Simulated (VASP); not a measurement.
Calculation: PBE GGA, VASP's PBE PAW potentials (set 64) (plane waves; VASP).

A VASP calculation is set up with these files.

**KPOINTS**
```
kpoints
0
gamma
8 6 1
```

File POSCAR:
```
HfC(110) slab
1
    3.2861219628    -0.0000000000    -0.0000000000
   -0.0000000000     4.6472789056     0.0000000000
    0.0000000000     0.0000000000    24.8818978350
Hf C
6 6
Direct
  0.0000000000   0.0000000000   0.3349140000
  0.5000000000   0.5000000000   0.4009480000
  0.0000000000   0.0000000000   0.4669830000
  0.5000000000   0.5000000000   0.5330170000
  0.0000000000   0.0000000000   0.5990520000
  0.5000000000   0.5000000000   0.6650860000
  0.5000000000   0.0000000000   0.4009480000
  0.0000000000   0.5000000000   0.3349140000
  0.5000000000   0.0000000000   0.5330170000
  0.0000000000   0.5000000000   0.4669830000
  0.5000000000   0.0000000000   0.6650860000
  0.0000000000   0.5000000000   0.5990520000
```

### INCAR
```
ALGO = Normal
DIPOL = 0.5 0.5 0.5
EDIFF = 1E-5
EDIFFG = -0.03
ENCUT = 450
GGA = PE
IBRION = 2
IDIPOL = 3
ISIF = 2
ISMEAR = 1
LASPH = .TRUE.
LCHARG = .FALSE.
LDIPOL = .TRUE.
LMAXMIX = 6
LREAL = .FALSE.
LWAVE = .TRUE.
NELM = 100
NELMIN = 4
NSW = 50
PREC = Normal
SIGMA = 0.1
SYSTEM = HfC(110) slab
```

POTCAR, in this order: Hf_pv C (PBE.64 set). Program: vasp_std.

The resulting files:

### OSZICAR
```
...
DAV:   7    -0.119392230616E+03    0.26176E-03   -0.27276E-03  2678   0.199E-01    0.152E-01
DAV:   8    -0.119392195108E+03    0.35507E-04   -0.90545E-04  2396   0.101E-01    0.749E-02
DAV:   9    -0.119392194035E+03    0.10729E-05   -0.10639E-04  2060   0.360E-02    0.268E-02
DAV:  10    -0.119392198959E+03   -0.49233E-05   -0.18691E-05  1544   0.174E-02
   2 F= -.11939220E+03 E0= -.11939183E+03  d E =-.545083E+00
       N       E                     dE             d eps       ncg     rms          rms(c)
DAV:   1    -0.119392972576E+03   -0.77854E-03   -0.18381E+00  2004   0.623E+00    0.220E+00
DAV:   2    -0.119399455605E+03   -0.64830E-02   -0.80838E-02  2344   0.121E+00    0.687E-01
DAV:   3    -0.119399316780E+03    0.13882E-03   -0.84584E-03  2522   0.374E-01    0.328E-01
DAV:   4    -0.119399215384E+03    0.10140E-03   -0.37517E-03  2610   0.237E-01    0.204E-01
DAV:   5    -0.119399035476E+03    0.17991E-03   -0.12786E-03  2482   0.132E-01    0.724E-02
DAV:   6    -0.119399034506E+03    0.97017E-06   -0.11818E-04  2240   0.408E-02    0.280E-02
DAV:   7    -0.119399031996E+03    0.25091E-05   -0.15084E-05  1430   0.187E-02
   3 F= -.11939903E+03 E0= -.11939856E+03  d E =-.551916E+00
       N       E                     dE             d eps       ncg     rms          rms(c)
DAV:   1    -0.119411154969E+03   -0.12120E-01   -0.90814E+00  2000   0.138E+01    0.345E+00
DAV:   2    -0.119436515471E+03   -0.25361E-01   -0.33312E-01  2372   0.246E+00    0.116E+00
DAV:   3    -0.119435505301E+03    0.10102E-02   -0.20897E-02  2462   0.585E-01    0.734E-01
DAV:   4    -0.119436068020E+03   -0.56272E-03   -0.17649E-02  2526   0.496E-01    0.401E-01
DAV:   5    -0.119434702859E+03    0.13652E-02   -0.62549E-03  2514   0.270E-01    0.688E-02
DAV:   6    -0.119434743559E+03   -0.40700E-04   -0.65788E-04  2664   0.901E-02    0.604E-02
DAV:   7    -0.119434727538E+03    0.16020E-04   -0.45984E-05  1836   0.254E-02    0.453E-02
DAV:   8    -0.119434725709E+03    0.18294E-05   -0.22968E-05  1674   0.186E-02
   4 F= -.11943473E+03 E0= -.11943509E+03  d E =-.356937E-01
       N       E                     dE             d eps       ncg     rms          rms(c)
DAV:   1    -0.119431115828E+03    0.36117E-02   -0.34077E+00  2000   0.841E+00    0.210E+00
DAV:   2    -0.119441057436E+03   -0.99416E-02   -0.12247E-01  2404   0.149E+00    0.703E-01
DAV:   3    -0.119440725048E+03    0.33239E-03   -0.52198E-03  2468   0.310E-01    0.421E-01
DAV:   4    -0.119440986615E+03   -0.26157E-03   -0.45615E-03  2552   0.262E-01    0.203E-01
DAV:   5    -0.119440589980E+03    0.39663E-03   -0.18075E-03  2542   0.152E-01    0.357E-02
DAV:   6    -0.119440601914E+03   -0.11933E-04   -0.16952E-04  2378   0.463E-02    0.320E-02
DAV:   7    -0.119440598452E+03    0.34619E-05   -0.10029E-05  1286   0.134E-02
   5 F= -.11944060E+03 E0= -.11944122E+03  d E =-.415665E-01
       N       E                     dE             d eps       ncg     rms          rms(c)
DAV:   1    -0.119440567706E+03    0.34208E-04   -0.30715E-02  2004   0.798E-01    0.201E-01
DAV:   2    -0.119440656848E+03   -0.89142E-04   -0.10742E-03  2394   0.141E-01    0.676E-02
DAV:   3    -0.119440654503E+03    0.23456E-05   -0.36775E-05  1904   0.272E-02    0.383E-02
DAV:   4    -0.119440657930E+03   -0.34273E-05   -0.24002E-05  1692   0.211E-02
   6 F= -.11944066E+03 E0= -.11944132E+03  d E =-.416259E-01
       N       E                     dE             d eps       ncg     rms          rms(c)
DAV:   1    -0.119445743827E+03   -0.50893E-02   -0.17534E+00  2000   0.591E+00    0.123E+00
DAV:   2    -0.119448416248E+03   -0.26724E-02   -0.41179E-02  2420   0.843E-01    0.482E-01
DAV:   3    -0.119448029259E+03    0.38699E-03   -0.42831E-03  2542   0.238E-01    0.286E-01
DAV:   4    -0.119448046687E+03   -0.17427E-04   -0.28037E-03  2508   0.202E-01    0.137E-01
DAV:   5    -0.119447872299E+03    0.17439E-03   -0.76829E-04  2452   0.107E-01    0.529E-02
DAV:   6    -0.119447884811E+03   -0.12512E-04   -0.10677E-04  2224   0.348E-02    0.208E-02
DAV:   7    -0.119447882141E+03    0.26697E-05   -0.13342E-05  1318   0.150E-02
   7 F= -.11944788E+03 E0= -.11944820E+03  d E =-.722421E-02
       N       E                     dE             d eps       ncg     rms          rms(c)
DAV:   1    -0.119448338492E+03   -0.45368E-03   -0.75087E-01  2004   0.387E+00    0.818E-01
DAV:   2    -0.119449470122E+03   -0.11316E-02   -0.17861E-02  2436   0.553E-01    0.319E-01
DAV:   3    -0.119449303984E+03    0.16614E-03   -0.19946E-03  2550   0.159E-01    0.192E-01
DAV:   4    -0.119449304198E+03   -0.21331E-06   -0.12647E-03  2514   0.134E-01    0.915E-02
DAV:   5    -0.119449231157E+03    0.73041E-04   -0.31594E-04  2220   0.688E-02    0.343E-02
DAV:   6    -0.119449236688E+03   -0.55307E-05   -0.49945E-05  2120   0.239E-02
   8 F= -.11944924E+03 E0= -.11944921E+03  d E =-.857876E-02
       N       E                     dE             d eps       ncg     rms          rms(c)
DAV:   1    -0.119447555933E+03    0.16752E-02   -0.21389E+00  2000   0.643E+00    0.967E-01
DAV:   2    -0.119453714571E+03   -0.61586E-02   -0.67225E-02  2128   0.110E+00    0.543E-01
DAV:   3    -0.119453718062E+03   -0.34904E-05   -0.17469E-03  2640   0.185E-01    0.352E-01
DAV:   4    -0.119453728797E+03   -0.10735E-04   -0.31344E-04  2460   0.723E-02    0.124E-01
DAV:   5    -0.119453732263E+03   -0.34662E-05   -0.46667E-04  2330   0.741E-02    0.386E-02
DAV:   6    -0.119453706908E+03    0.25354E-04   -0.15348E-04  2252   0.444E-02    0.166E-02
DAV:   7    -0.119453708203E+03   -0.12949E-05   -0.96794E-06  1278   0.122E-02
   9 F= -.11945371E+03 E0= -.11945380E+03  d E =-.447152E-02
       N       E                     dE             d eps       ncg     rms          rms(c)
DAV:   1    -0.119452848400E+03    0.85851E-03   -0.53041E-01  2000   0.321E+00    0.483E-01
DAV:   2    -0.119454366780E+03   -0.15184E-02   -0.16618E-02  2136   0.548E-01    0.271E-01
DAV:   3    -0.119454368721E+03   -0.19409E-05   -0.43272E-04  2648   0.921E-02    0.174E-01
DAV:   4    -0.119454372369E+03   -0.36478E-05   -0.75266E-05  2160   0.355E-02
  10 F= -.11945437E+03 E0= -.11945452E+03  d E =-.513568E-02
       N       E                     dE             d eps       ncg     rms          rms(c)
DAV:   1    -0.119454310582E+03    0.58138E-04   -0.20908E-02  2004   0.638E-01    0.940E-02
DAV:   2    -0.119454374991E+03   -0.64409E-04   -0.67814E-04  2214   0.108E-01    0.514E-02
DAV:   3    -0.119454373116E+03    0.18754E-05   -0.23455E-05  1674   0.239E-02    0.347E-02
DAV:   4    -0.119454376955E+03   -0.38385E-05   -0.16246E-05  1468   0.171E-02
  11 F= -.11945438E+03 E0= -.11945453E+03  d E =-.514027E-02
       N       E                     dE             d eps       ncg     rms          rms(c)
DAV:   1    -0.119454369814E+03    0.33022E-05   -0.34267E-01  2004   0.278E+00    0.535E-01
DAV:   2    -0.119455326421E+03   -0.95661E-03   -0.11008E-02  2024   0.458E-01    0.259E-01
DAV:   3    -0.119455299270E+03    0.27152E-04   -0.30070E-04  2670   0.813E-02    0.162E-01
DAV:   4    -0.119455288777E+03    0.10493E-04   -0.54538E-05  2010   0.313E-02    0.528E-02
DAV:   5    -0.119455288573E+03    0.20334E-06   -0.28626E-05  1706   0.240E-02
  12 F= -.11945529E+03 E0= -.11945547E+03  d E =-.911619E-03
       N       E                     dE             d eps       ncg     rms          rms(c)
DAV:   1    -0.119454815833E+03    0.47294E-03   -0.28781E-01  2000   0.255E+00    0.492E-01
DAV:   2    -0.119455628626E+03   -0.81279E-03   -0.93315E-03  2026   0.422E-01    0.239E-01
DAV:   3    -0.119455606713E+03    0.21912E-04   -0.25634E-04  2676   0.754E-02    0.150E-01
DAV:   4    -0.119455599157E+03    0.75569E-05   -0.45621E-05  1994   0.286E-02
  13 F= -.11945560E+03 E0= -.11945581E+03  d E =-.122220E-02
```

OUTCAR:
```
------------------------ aborting loop because EDIFF is reached ----------------------------------------
  FORCE on cell =-STRESS in cart. coord.  units (eV):
  Direction    XX          YY          ZZ          XY          YZ          ZX
  --------------------------------------------------------------------------------------
  Total        6.5620458     -9.0943180     -0.2641722      0.0000000      0.0000000      0.0000000
  in kB       27.6683920    -38.3455349     -1.1138629      0.0000000      0.0000000      0.0000000
  external PRESSURE =      -3.9303353 kB  Pullay stress =       0.0000000 kB
  volume of cell :      379.98
      direct lattice vectors                 reciprocal lattice vectors
     3.286121963  0.000000000  0.000000000     0.304310069  0.000000000  0.000000000
     0.000000000  4.647278906  0.000000000     0.000000000  0.215179683  0.000000000
     0.000000000  0.000000000 24.881897835     0.000000000  0.000000000  0.040189860
 POSITION                                       TOTAL-FORCE (eV/Angst)
 -----------------------------------------------------------------------------------
      0.00000      0.00000      8.48483         0.000000      0.000000      0.010170
      1.64306      2.32364      9.93112         0.000000      0.000000     -0.009129
      0.00000      0.00000     11.67303         0.000000      0.000000     -0.011702
      1.64306      2.32364     13.20887         0.000000      0.000000      0.011702
      0.00000      0.00000     14.95078         0.000000      0.000000      0.009129
      1.64306      2.32364     16.39706         0.000000      0.000000     -0.010170
      1.64306      0.00000      9.90608         0.000000      0.000000      0.003471
      0.00000      2.32364      8.41371         0.000000      0.000000      0.005279
      1.64306      0.00000     13.23223         0.000000      0.000000      0.019532
      0.00000      2.32364     11.64967         0.000000      0.000000     -0.019532
      1.64306      0.00000     16.46819         0.000000      0.000000     -0.005279
      0.00000      2.32364     14.97582         0.000000      0.000000     -0.003471
 -----------------------------------------------------------------------------------
    total drift:                                0.000000      0.000000      0.000000
  FREE ENERGIE OF THE ION-ELECTRON SYSTEM (eV)
  ---------------------------------------------------
  free  energy   TOTEN  =      -119.4555991565 eV

  energy  without entropy=     -119.4562221579  energy(sigma->0) =     -119.45580682

 reached required accuracy - stopping structural energy minimisation
```
(Selected blocks of OUTCAR.)

### CONTCAR
```
HfC(110) slab
   1.00000000000000
     3.2861219627999998    0.0000000000000000    0.0000000000000000
     0.0000000000000000    4.6472789056000003    0.0000000000000000
     0.0000000000000000    0.0000000000000000   24.8818978350000002
  Hf              C
     6     6
Direct
     0.0000000000000000    0.0000000000000000    0.3410042572890113
     0.5000000000000000    0.5000000000000000    0.3991302287354754
     0.0000000000000000    0.0000000000000000    0.4691374969209206
     0.5000000000000000    0.5000000000000000    0.5308625030790795
     0.0000000000000000    0.0000000000000000    0.6008697712645247
     0.5000000000000000    0.5000000000000000    0.6589957427109889
     0.5000000000000000    0.0000000000000000    0.3981240129918144
     0.0000000000000000    0.5000000000000000    0.3381458525824317
     0.5000000000000000    0.0000000000000000    0.5318015647290236
     0.0000000000000000    0.5000000000000000    0.4681984352709763
     0.5000000000000000    0.0000000000000000    0.6618541474175684
     0.0000000000000000    0.5000000000000000    0.6018759870081855
```

### OUTCAR
```
 val. band max:        0.3631052479   @ k =   0.2500   0.0000   0.0000

 cond. band min:       0.3741652537   @ k =   0.1250   0.0000   0.0000


 Fermi energy:         0.3723647650

 k-point     1 :       0.0000    0.0000    0.0000
  band No.  band energies     occupation
      1     -30.5576      2.00000
      2     -30.5536      2.00000
      3     -30.1922      2.00000
      4     -30.1919      2.00000
      5     -30.1002      2.00000
      6     -30.0892      2.00000
      7     -29.9122      2.00000
      8     -29.8313      2.00000
      9     -29.7878      2.00000
     10     -29.6399      2.00000
     11     -29.5957      2.00000
     12     -29.4941      2.00000
     13     -29.4197      2.00000
     14     -29.3811      2.00000
     15     -29.3536      2.00000
     16     -29.3485      2.00000
     17     -29.2098      2.00000
     18     -29.2058      2.00000
     19     -11.8364      2.00000
     20     -10.9630      2.00000
     21     -10.0079      2.00000
     22      -9.8617      2.00000
     23      -9.1176      2.00000
     24      -8.7377      2.00000
     25      -4.6291      2.00000
     26      -3.6871      2.00000
     27      -3.3944      2.00000
     28      -2.5799      2.00000
     29      -2.5055      2.00000
     30      -2.3502      2.00000
     31      -2.2745      2.00000
     32      -2.1131      2.00000
     33      -2.0769      2.00000
     34      -1.8279      2.00000
     35      -1.3146      2.00000
     36      -1.2906      2.00000
     37      -1.1913      2.00000
     38      -0.5640      2.00000
     39      -0.3547      2.00000
     40       0.1577      2.00968
     41       0.4389      0.10563
     42       0.4924     -0.07073
     43       0.8556     -0.00000
     44       1.0677     -0.00000
     45       1.6577     -0.00000
     46       1.9573     -0.00000
     47       2.0207     -0.00000
     48       2.1640     -0.00000
     49       2.5020      0.00000
     50       2.9250      0.00000

...
```

At this cut-off the stress carries a Pulay error, which pulls relaxed volumes low. Unless said otherwise, spin-orbit coupling is left out, though it shifts the bands of the heavy elements here.

The cell is a thin slab with vacuum, built from HfC (rock salt): (110) face.
